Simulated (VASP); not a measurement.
Level of theory: PBEsol GGA, VASP's PBE PAW potentials (set 64) (plane waves; VASP).

The input files of a VASP run:

File KPOINTS:
```
K-points
0
Gamma
 5 5 5
0 0 0
```

**POSCAR**
```
GeMo3
4.8999460
  1.0000000000   0.0000000000   0.0000000000
  0.0000000000   1.0000000000   0.0000000000
  0.0000000000   0.0000000000   1.0000000000
Ge Mo
2 6
Cart
  0.0000000000   0.0000000000   0.0000000000
  0.5000000000   0.5000000000   0.5000000000
  0.2500000000   0.0000000000   0.5000000000
  0.7500000000   0.0000000000   0.5000000000
  0.5000000000   0.7500000000   0.0000000000
  0.5000000000   0.2500000000   0.0000000000
  0.0000000000   0.5000000000   0.7500000000
  0.0000000000   0.5000000000   0.2500000000
```

INCAR:
```
! general
SYSTEM   =  GeMo3
PREC     =  Accurate
ENCUT    =  300   ! plane-wave cut-off (eV)
LREAL    =  .False.   ! projection in real space or not
LASPH    =  .True.   ! aspherical one-centre terms

! electronic loop
EDIFF    =  1E-6
NELM     =  100   ! most electronic steps
ALGO     =  Normal   ! blocked Davidson
LMAXMIX  =  4   ! l cut-off of mixed one-centre charges

! smearing
ISMEAR   =  -1   ! Fermi-Dirac
SIGMA    =  0.1

! functional
GGA      =  PS   ! PBEsol

! ions
ISIF     =  2   ! forces and stress, cell fixed

! output
LWAVE    =  .False.
LCHARG   =  .False.
```

POTCAR, in this order: Ge_d Mo_sv (PBE.64 set). Program: vasp_std.

Output of the run:

**OSZICAR**
```
       N       E                     dE             d eps       ncg     rms          rms(c)
DAV:   1     0.118001480249E+04    0.11800E+04   -0.46228E+04  2012   0.245E+03
DAV:   2     0.537160901923E+02   -0.11263E+04   -0.10876E+04  1356   0.672E+02
DAV:   3    -0.782372576784E+02   -0.13195E+03   -0.12466E+03  1534   0.163E+02
DAV:   4    -0.861975299741E+02   -0.79603E+01   -0.75969E+01  1688   0.398E+01
DAV:   5    -0.864544156502E+02   -0.25689E+00   -0.25501E+00  1704   0.681E+00    0.433E+01
DAV:   6    -0.827351915525E+02    0.37192E+01   -0.10615E+01  1525   0.141E+01    0.126E+01
DAV:   7    -0.823425039108E+02    0.39269E+00   -0.13775E+00  1640   0.509E+00    0.279E+00
DAV:   8    -0.822852576234E+02    0.57246E-01   -0.16055E-01  1837   0.232E+00    0.314E-01
DAV:   9    -0.822834375372E+02    0.18201E-02   -0.16863E-02  1864   0.852E-01    0.218E-01
DAV:  10    -0.822832149790E+02    0.22256E-03   -0.16078E-03  1765   0.320E-01    0.827E-02
DAV:  11    -0.822832298812E+02   -0.14902E-04   -0.89270E-05  1848   0.613E-02    0.317E-02
DAV:  12    -0.822832287758E+02    0.11054E-05   -0.14882E-05  1584   0.198E-02    0.615E-03
DAV:  13    -0.822832288056E+02   -0.29802E-07   -0.99024E-07  1008   0.716E-03
   1 F= -.82283229E+02 E0= -.82230781E+02  d E =-.104895E+00
```

File OUTCAR:
```
------------------------ aborting loop because EDIFF is reached ----------------------------------------
  FORCE on cell =-STRESS in cart. coord.  units (eV):
  Direction    XX          YY          ZZ          XY          YZ          ZX
  --------------------------------------------------------------------------------------
  Total        0.4203787      0.4203787      0.4203787      0.0000000     -0.0000000     -0.0000000
  in kB        5.7250247      5.7250247      5.7250247      0.0000000     -0.0000000     -0.0000000
  external PRESSURE =       5.7250247 kB  Pullay stress =       0.0000000 kB
  volume of cell :      117.65
      direct lattice vectors                 reciprocal lattice vectors
     4.899946000  0.000000000  0.000000000     0.204083882  0.000000000  0.000000000
     0.000000000  4.899946000  0.000000000     0.000000000  0.204083882  0.000000000
     0.000000000  0.000000000  4.899946000     0.000000000  0.000000000  0.204083882
  FREE ENERGIE OF THE ION-ELECTRON SYSTEM (eV)
  ---------------------------------------------------
  free  energy   TOTEN  =       -82.2832288056 eV

  energy  without entropy=      -82.1783338126  energy(sigma->0) =      -82.23078131
```
(Selected blocks of OUTCAR.)

At this cut-off the stress carries a Pulay error, which pulls relaxed volumes low.

The structure comes from a computed database's GeMo3 entry (Pm-3n); how it stands against other phases isn't given here. The cell was not relaxed at this level.
